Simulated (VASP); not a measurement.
Given:

```
MnAs
1.0
    1.82314    -3.15777     0.00000
    1.82314     3.15777     0.00000
    0.00000     0.00000     5.49657
Mn As
2 2
Cartesian
  0.00000   0.00000   2.74828
  0.00000   0.00000   0.00000
  1.82314   1.05259   1.37414
  1.82314  -1.05259   4.12243
```
Starting moments (μB, in the order of the record's atoms Mn Mn As As): 2.9 2.9 -0.1 -0.1.

Level of theory: PBE GGA, VASP's PBE PAW potentials (set 64) (plane waves; VASP). Numerical set-up: 500 eV cut-off, 10×10×6 Γ-centred mesh, first-order Methfessel-Paxton smearing of 0.10 eV, potentials Mn_pv As.

Task: Estimate the cell moment, energy per atom (σ→0), band gap (on the k-mesh) with the smallest direct gap where there is one.

Result: 
```json
{
 "band gap (on the k-mesh)": "none (metal, semimetal or under 0.01 eV)",
 "cell_moment": "5.58 μB",
 "energy per atom (σ→0)": "-7.068 eV/atom"
}
```

Task: Give the moment on each site (PAW-sphere projection).

Result: 
```json
[
 {"site": "Mn1", "moment (μB)": "2.86"},
 {"site": "Mn2", "moment (μB)": "2.86"},
 {"site": "As3", "moment (μB)": "-0.12"},
 {"site": "As4", "moment (μB)": "-0.12"}
]
```

Only differences to runs with the same potentials and settings are physical.

The compound is MnAs in the NiAs type structure. It was relaxed first, which changed the volume by -7 %.
